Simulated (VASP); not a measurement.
**A VASP 6.6.1 single-point calculation on LaBi**

INCAR

```
ISIF = 2
SIGMA = 0.02
NSW = 0
LASPH = .TRUE.
IBRION = -1
LREAL = .FALSE.
EDIFF = 1E-7
ENCUT = 520
LCHARG = .FALSE.
PREC = Accurate
NELM = 69
NBANDS = 20
LWAVE = .FALSE.
ISMEER = 0
GGA = PE
```

KPOINTS

```
KPOINTS created by Atomic Simulation Environment
0
Gamma
6 6 6
0 0 0
```

POSCAR

```
La Bi
 1.0000000000000000
     0.0000000000000000    3.6940207692000002    3.6940207692000002
     3.8606211058000000    0.0000000000000000    3.6940207692000002
     3.8606211058000000    3.6940207692000002    0.0000000000000000
 La  Bi
   1   1
Cartesian
  0.0000000000000000  0.0000000000000000  0.0000000000000000
  1.9303105529000000  1.8470103845999999  1.8470103845999999
```

The recommended PBE PAW datasets give the neutral cell 26 valence electrons.

Command

```
mpirun -np 1 vasp_std
```

Problem. Predict the outcome of this run.

Solution. It converged. Results: gap between bands v and c on the k mesh 1.21 eV; least direct gap on the k mesh 1.21 eV; pressure -1.1 GPa. Band v is the last that the valence electrons fill when counted band by band, and c is the next.

OSZICAR

```
N       E                     dE             d eps       ncg     rms          rms(c)
DAV:   1     0.285040725296E+03    0.28504E+03   -0.11043E+04  1200   0.158E+03
DAV:   2     0.272253429083E+02   -0.25782E+03   -0.24894E+03  1580   0.324E+02
DAV:   3    -0.775248401442E+01   -0.34978E+02   -0.34213E+02  1456   0.164E+02
DAV:   4    -0.100178188320E+02   -0.22653E+01   -0.22565E+01  2168   0.392E+01
DAV:   5    -0.101129957503E+02   -0.95177E-01   -0.95091E-01  1996   0.604E+00    0.310E+00
DAV:   6    -0.985611465742E+01    0.25688E+00   -0.60525E-01  2108   0.339E+00    0.176E+00
DAV:   7    -0.981191356825E+01    0.44201E-01   -0.36107E-01  2204   0.326E+00    0.646E-01
DAV:   8    -0.982060433729E+01   -0.86908E-02   -0.29851E-02  2328   0.151E+00    0.339E-01
DAV:   9    -0.982307255348E+01   -0.24682E-02   -0.76044E-03  1868   0.763E-01    0.983E-02
DAV:  10    -0.982307341297E+01   -0.85949E-06   -0.19705E-03  2256   0.307E-01    0.427E-02
DAV:  11    -0.982325999474E+01   -0.18658E-03   -0.57695E-04  1932   0.165E-01    0.235E-02
DAV:  12    -0.982325550176E+01    0.44930E-05   -0.20281E-04  1848   0.114E-01    0.964E-03
DAV:  13    -0.982326387121E+01   -0.83694E-05   -0.23305E-05  2000   0.281E-02    0.191E-03
DAV:  14    -0.982326446517E+01   -0.59397E-06   -0.14500E-06  1868   0.690E-03    0.625E-04
DAV:  15    -0.982326456963E+01   -0.10446E-06   -0.14408E-07  1488   0.258E-03    0.332E-04
DAV:  16    -0.982326456561E+01    0.40209E-08   -0.16733E-08  1600   0.128E-03
   1 F= -.98232646E+01 E0= -.98232770E+01  d E =0.372860E-04
```

One setting is odd (misspelt tag), but here it hardly changes the result.

On sound settings PBE gives a gap of 1.21 eV on its mesh and a pressure of -1.1 GPa for the intended cell. This run's energy (σ→0) differs from it by 0 meV an atom.

The VASP run behind this (2 atoms in its input) needed 94 s of wall time on one MPI rank of Intel Xeon Platinum 8488C. The host was shared with other jobs, which can slow a run.
